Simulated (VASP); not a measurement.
## GaAs (relaxed from the layered h-BN type structure, space group P6_3/mmc): computed properties

Level of theory: PBEsol GGA, VASP's PBE PAW potentials (set 64) (plane waves; VASP).

```json
{
 "space_group": "P6_3/mmc (194)",
 "cell": "a = b = 4.285 Å, c = 5.591 Å, α = β = 90.00°, γ = 120.00°",
 "volume_per_atom": "22.22 Å^3/atom",
 "band gap (over mesh and band path)": "none (metal, semimetal or under 0.01 eV)",
 "density": "5.40 g/cm³"
}
```

```
GaAs
1.0
    4.28450     0.00000     0.00000
   -2.14225     3.71049     0.00000
    0.00000     0.00000     5.59141
Ga As
2 2
Cartesian
  0.00000   2.47366   1.39785
  2.14225   1.23683   4.19356
  2.14225   1.23683   1.39785
  0.00000   2.47366   4.19356
```

The layers closed up in the relaxation until Ga and As of neighbouring layers bond, so this is a five-coordinate network and no longer a stack of weakly bound sheets.

The structure was generated: GaAs was put into the layered h-BN type type (P6_3/mmc), which need not be its known phase. It was relaxed first, which changed the volume by -40 %. Symmetry was kept, so distortions that lower it aren't found.
